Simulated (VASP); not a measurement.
A cell of InP (zinc blende) near equilibrium:

```
CELL_PARAMETERS angstrom
      0.00000     2.97797     2.97797
      2.97797     0.00000     2.97797
      2.97797     2.97797     0.00000
ATOMIC_POSITIONS crystal
  In 0.00000 0.00000 0.00000
  P  0.25000 0.25000 0.25000
```

Calculation: PBE GGA, VASP's PBE PAW potentials (set 64) (plane waves; VASP).

Unless said otherwise, spin-orbit coupling is left out, though it shifts the bands of the heavy elements here.

```csv
run,ΔE (meV/atom),σxx,σyy,σzz,"largest shear component, with its sign (GPa)",gap (eV)
as it is,0.0,0.07,0.07,0.07,0.00,0.45
after one change,0.1,-0.37,-0.16,-0.16,0.00,0.41
```
Stress is in GPa, positive when the cell is compressed; gaps are those on the k-mesh, and 0.00 means metallic.

Question: Name the change that produced these shifts.
A) biaxial strain of -2.0 % in the xy plane
B) shear strain γ_xz = -4.0 %
C) uniaxial strain of +0.5 % along x
D) uniaxial strain of -1.5 % along x

Answer: C, uniaxial strain of +0.5 % along x

The compound is InP in the zinc blende structure.
